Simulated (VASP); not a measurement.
The input files of a VASP run:

### POSCAR
```
Mg
1
    3.0936278700    -5.3583218277     0.0000000000
    3.0936278700     5.3583218277     0.0000000000
    0.0000000000     0.0000000000    10.0422437400
Mg
2
Direct
  0.3333330000   0.6666670000   0.2500000000
  0.6666670000   0.3333330000   0.7500000000
```

### INCAR
```
SYSTEM = Mg
PREC = Accurate
ENCUT = 400
EDIFF = 1E-6
NELM = 100
ALGO = Normal
LREAL = .FALSE.
LASPH = .TRUE.
ISMEAR = 1
SIGMA = 0.1
GGA = PE
LWAVE = .FALSE.
LCHARG = .FALSE.
ISIF = 2
```

**KPOINTS**
```
Automatic mesh
0
Gamma
3 3 2
0 0 0
```

POTCAR, in this order: Mg (PBE.64 set). Program: vasp_std.

What VASP printed:

File standard output:
```
 POSCAR found type information on POSCAR Mg
 POSCAR found :  1 types and       2 ions
 Reading from existing POTCAR
 Reading from existing POTCAR
 LDA part: xc-table for (Slater+PW92), standard interpolation
 POSCAR, INCAR and KPOINTS ok, starting setup
 WAVECAR not read
 entering main loop
       N       E                     dE             d eps       ncg     rms          rms(c)
DAV:   1     0.493469480306E+01    0.49347E+01   -0.70208E+02    72   0.298E+02
DAV:   2     0.133726029377E+00   -0.48010E+01   -0.47753E+01   114   0.222E+01
DAV:   3    -0.669166269319E-01   -0.20064E+00   -0.20161E+00    72   0.742E+00
DAV:   4    -0.701760249730E-01   -0.32594E-02   -0.32587E-02   132   0.133E+00
DAV:   5    -0.701772064026E-01   -0.11814E-05   -0.11814E-05    72   0.235E-02    0.515E-02
DAV:   6    -0.700527216651E-01    0.12448E-03   -0.67002E-05   108   0.430E-02    0.347E-02
DAV:   7    -0.699701810438E-01    0.82541E-04   -0.32468E-04    84   0.989E-02    0.652E-03
DAV:   8    -0.700062925331E-01   -0.36111E-04   -0.51409E-05    96   0.533E-02    0.984E-04
DAV:   9    -0.700074066128E-01   -0.11141E-05   -0.13405E-06   102   0.946E-03    0.609E-04
DAV:  10    -0.700071915144E-01    0.21510E-06   -0.63194E-07    72   0.693E-03
   1 F= -.70007192E-01 E0= -.71704922E-01  d E =0.509319E-02
```

File OUTCAR:
```
------------------------ aborting loop because EDIFF is reached ----------------------------------------
  FORCE on cell =-STRESS in cart. coord.  units (eV):
  Direction    XX          YY          ZZ          XY          YZ          ZX
  --------------------------------------------------------------------------------------
  Total       -0.1833364     -0.1833365     -0.1937080      0.0000000     -0.0000000     -0.0000000
  in kB       -0.8822704     -0.8822708     -0.9321815      0.0000000     -0.0000000     -0.0000000
  external PRESSURE =      -0.8989075 kB  Pullay stress =       0.0000000 kB
  volume of cell :      332.93
      direct lattice vectors                 reciprocal lattice vectors
     3.093627870 -5.358321828  0.000000000     0.161622542 -0.093312798  0.000000000
     3.093627870  5.358321828  0.000000000     0.161622542  0.093312798  0.000000000
     0.000000000  0.000000000 10.042243740     0.000000000  0.000000000  0.099579340
 POSITION                                       TOTAL-FORCE (eV/Angst)
 -----------------------------------------------------------------------------------
      3.09363      1.78611      2.51056         0.000000      0.000000      0.000000
      3.09363     -1.78611      7.53168        -0.000000     -0.000000      0.000000
 -----------------------------------------------------------------------------------
    total drift:                               -0.000000      0.000006     -0.000000
  FREE ENERGIE OF THE ION-ELECTRON SYSTEM (eV)
  ---------------------------------------------------
  free  energy   TOTEN  =        -0.0700071915 eV

  energy  without entropy=       -0.0751003835  energy(sigma->0) =       -0.07170492
```
(Selected blocks of OUTCAR.)

Task: Read input and log: which fault does this run have?
(A) simple mixing (IMIX = 1) with AMIX above 1 overshoots
(B) the lattice was typed in bohr, and VASP reads ångström
(C) IBRION is misspelt, so VASP ignores the line and takes its default
(D) ALGO = VeryFast starts from random orbitals with almost no delay (NELMDL = -1)

Result: B, the lattice was typed in bohr, and VASP reads ångström. The run ends without an error. Against the sound run, the energy per atom (σ→0) goes up by 1.451 eV/atom; the pressure rises by 2.18 GPa; the volume grows by 570 %.

To mend it, correct POSCAR, correct KPOINTS.
### POSCAR
```
Mg
1
    1.6371000000    -2.8355410000     0.0000000000
    1.6371000000     2.8355410000     0.0000000000
    0.0000000000     0.0000000000     5.3142000000
Mg
2
Direct
  0.3333330000   0.6666670000   0.2500000000
  0.6666670000   0.3333330000   0.7500000000
```
**KPOINTS**
```
Automatic mesh
0
Gamma
10 10 5
0 0 0
```
The mended run (PBE GGA, plane waves, VASP's PBE PAW potentials (set 64)) converges, and its OSZICAR ends with
```
   1 F= -.29738104E+01 E0= -.29728991E+01  d E =-.273391E-02
```

The compound is Mg in the hcp structure. The cell was not relaxed at this level: even the mended one is stretched beyond equilibrium, with a pressure of -2.27 GPa, which is why the pressure rises towards zero in the far larger faulty cell.
